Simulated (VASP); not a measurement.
Method: PBE GGA with spin-orbit coupling, VASP's PBE PAW potentials (set 64) (plane waves; VASP).

Input for VASP

**INCAR**
```
ALGO=Normal
EDIFF=1E-6
ENCUT=300
GGA=PE
GGA_COMPAT=.FALSE.
ISIF=2
ISMEAR=0
LASPH=.TRUE.
LCHARG=.FALSE.
LMAXMIX=4
LNONCOLLINEAR=.TRUE.
LORBIT=11
LREAL=.FALSE.
LSORBIT=.TRUE.
LWAVE=.FALSE.
MAGMOM=18*0.0
NELM=100
PREC=Accurate
SIGMA=0.01
SYSTEM=SiSe2
```

File POSCAR:
```
SiSe2
1
   -3.3720650000     4.7715450000     2.9649570000
    3.3720650000    -4.7715450000     2.9649570000
    3.3720650000     4.7715450000    -2.9649570000
Si Se
2 4
Direct
  0.7500000000   0.7500000000   0.0000000000
  0.2500000000   0.2500000000   0.0000000000
  0.3736400000   0.6892700000   0.0629100000
  0.6263600000   0.3107300000   0.9370900000
  0.1263600000   0.1892700000   0.3156300000
  0.8736400000   0.8107300000   0.6843700000
```

File KPOINTS:
```
K-points
0
Gamma
 3 3 3
```

POTCAR, in this order: Si Se (PBE.64 set). Program: vasp_ncl.

What VASP printed:

**OUTCAR**
```
 ion  position               nearest neighbor table
   1  0.750  0.750  0.000-   3 2.30   5 2.30   6 2.30   4 2.30   2 2.96   2 2.96
   2  0.250  0.250  0.000-   4 2.30   5 2.30   6 2.30   3 2.30   1 2.96   1 2.96
   3  0.374  0.689  0.063-   1 2.30   2 2.30
   4  0.626  0.311  0.937-   2 2.30   1 2.30
   5  0.126  0.189  0.316-   1 2.30   2 2.30
   6  0.874  0.811  0.684-   1 2.30   2 2.30
  LATTYP: Found a body centered orthorhombic cell.
 ALAT       =     5.9299140000
 B/A-ratio  =     1.1373065444
 C/A-ratio  =     1.6093133897
 Subroutine PRICEL returns:
 Original cell was already a primitive cell.
 Subroutine GETGRP returns: Found  8 space group operations
The static configuration has the point symmetry C_2h.
 The point group associated with its full space group is D_2h.
The dynamic configuration has the point symmetry C_2h.
The overall configuration has the point symmetry C_2h.
 Subroutine INISYM returns: Found  8 space group operations
 Subroutine IBZKPT returns following result:
 Found      8 irreducible k-points:

 Following reciprocal coordinates:
            Coordinates               Weight
  0.000000  0.000000  0.000000      1.000000
  0.333333 -0.000000  0.000000      4.000000
 -0.000000  0.333333  0.000000      4.000000
  0.333333  0.333333  0.000000      8.000000
 -0.333333  0.333333  0.000000      4.000000
 -0.333333  0.333333  0.333333      2.000000
  0.333333 -0.333333  0.333333      2.000000
 -0.333333 -0.333333  0.333333      2.000000
   k-points           NKPTS =      8   k-points in BZ     NKDIM =      8   number of bands    NBANDS=     40
   number of dos      NEDOS =    301   number of ions     NIONS =      6
   total plane-waves  NPLWV =  64000
   dimension x,y,z NGX =    40 NGY =   40 NGZ =   40
   dimension x,y,z NGXF=    80 NGYF=   80 NGZF=   80
   ions per type =               2   4
   PREC   = accura    normal or accurate (medium, high low for compatibility)
   ISTART =      0    job   : 0-new  1-cont  2-samecut
...
```

**OSZICAR**
```
       N       E                     dE             d eps       ncg     rms          rms(c)
DAV:   1     0.135462886175E+03    0.13546E+03   -0.91174E+03   640   0.840E+02
DAV:   2    -0.154013260244E+02   -0.15086E+03   -0.14612E+03   816   0.181E+02
DAV:   3    -0.278001129332E+02   -0.12399E+02   -0.12293E+02   776   0.588E+01
DAV:   4    -0.280816961958E+02   -0.28158E+00   -0.28081E+00   824   0.955E+00
DAV:   5    -0.280885391662E+02   -0.68430E-02   -0.68390E-02   776   0.145E+00    0.965E+00
DAV:   6    -0.277054508644E+02    0.38309E+00   -0.48613E-01   768   0.324E+00    0.563E+00
DAV:   7    -0.276123104414E+02    0.93140E-01   -0.45609E-01   736   0.321E+00    0.135E+00
DAV:   8    -0.276147809763E+02   -0.24705E-02   -0.27591E-02   776   0.881E-01    0.737E-01
DAV:   9    -0.276149021690E+02   -0.12119E-03   -0.60668E-03   744   0.413E-01    0.186E-01
DAV:  10    -0.276151053439E+02   -0.20317E-03   -0.63420E-04   768   0.147E-01    0.792E-02
DAV:  11    -0.276152661117E+02   -0.16077E-03   -0.20164E-04   744   0.865E-02    0.366E-02
DAV:  12    -0.276152875182E+02   -0.21406E-04   -0.19308E-05   800   0.261E-02    0.247E-02
DAV:  13    -0.276152884472E+02   -0.92902E-06   -0.25930E-06   696   0.888E-03
   1 F= -.27615288E+02 E0= -.27615288E+02  d E =-.905131E-24  mag=     0.0000     0.0000     0.0000
```

OUTCAR:
```
------------------------ aborting loop because EDIFF is reached ----------------------------------------
  FORCE on cell =-STRESS in cart. coord.  units (eV):
  Direction    XX          YY          ZZ          XY          YZ          ZX
  --------------------------------------------------------------------------------------
  Total        0.6983394      0.8871288      0.6914421     -0.0000000      0.0000000      0.0000000
  in kB        5.8633228      7.4484158      5.8054117     -0.0000000      0.0000000      0.0000000
  external PRESSURE =       6.3723834 kB  Pullay stress =       0.0000000 kB
  volume of cell :      190.82
      direct lattice vectors                 reciprocal lattice vectors
    -3.372065000  4.771545000  2.964957000     0.000000000  0.104787862  0.168636510
     3.372065000 -4.771545000  2.964957000     0.148277094  0.000000000  0.168636510
     3.372065000  4.771545000 -2.964957000     0.148277094  0.104787862  0.000000000
  FREE ENERGIE OF THE ION-ELECTRON SYSTEM (eV)
  ---------------------------------------------------
  free  energy   TOTEN  =       -27.6152884472 eV

  energy  without entropy=      -27.6152884472  energy(sigma->0) =      -27.61528845

 total charge

# of ion       s       p       d       tot
------------------------------------------
    1        0.726   0.823   0.000   1.549
    2        0.726   0.823   0.000   1.549
    3        1.474   2.364   0.041   3.879
    4        1.474   2.364   0.041   3.879
    5        1.474   2.364   0.041   3.879
    6        1.474   2.364   0.041   3.879
--------------------------------------------------
tot          7.348  11.100   0.165  18.613

 magnetization (x)

# of ion       s       p       d       tot
------------------------------------------
    1        0.000   0.000   0.000   0.000
    2        0.000   0.000   0.000   0.000
    3        0.000   0.000   0.000   0.000
    4        0.000   0.000   0.000   0.000
    5       -0.000  -0.000   0.000  -0.000
    6       -0.000  -0.000   0.000  -0.000
--------------------------------------------------
tot          0.000   0.000   0.000   0.000

 magnetization (y)

# of ion       s       p       d       tot
------------------------------------------
    1        0.000   0.000   0.000   0.000
    2        0.000   0.000   0.000   0.000
    3       -0.000  -0.000   0.000  -0.000
    4       -0.000  -0.000   0.000  -0.000
    5        0.000   0.000   0.000   0.000
    6        0.000   0.000   0.000   0.000
--------------------------------------------------
tot          0.000   0.000   0.000   0.000

 magnetization (z)

# of ion       s       p       d       tot
------------------------------------------
    1       -0.000   0.000   0.000  -0.000
    2       -0.000   0.000   0.000  -0.000
    3        0.000   0.000  -0.000   0.000
    4        0.000   0.000  -0.000   0.000
    5       -0.000  -0.000   0.000  -0.000
    6       -0.000  -0.000   0.000  -0.000
--------------------------------------------------
tot         -0.000   0.000  -0.000  -0.000

 Ion:    1  E_soc:     -0.0005708

 Ion:    2  E_soc:     -0.0005708

 Ion:    3  E_soc:     -0.0382716

 Ion:    4  E_soc:     -0.0382716

 Ion:    5  E_soc:     -0.0382716

 Ion:    6  E_soc:     -0.0382716
```
(Selected blocks of OUTCAR.)

The structure comes from a computed database's SiSe2 entry; how it stands against other phases isn't given here. The cell was not relaxed at this level. The stress and pressure include a Pulay error from the finite basis at the 300 eV cutoff; the zero printed as "Pullay stress" is an input setting, not a measure of that error. The k-mesh is coarse (spacing up to 0.47 per Å, 2π included), so the numbers may not be converged in it. The run is one of a series of settings (GGA_COMPAT = .FALSE., LNONCOLLINEAR = .TRUE., LSORBIT = .TRUE., MAGMOM = 0.0 0.0 0.0 0.0 0.0 0.0 0.0 0.0 0.0 0.0 0.0 0.0 0.0 0.0 0.0 0.0 0.0 0.0, program vasp_ncl against the base run), some of them coarse on purpose.
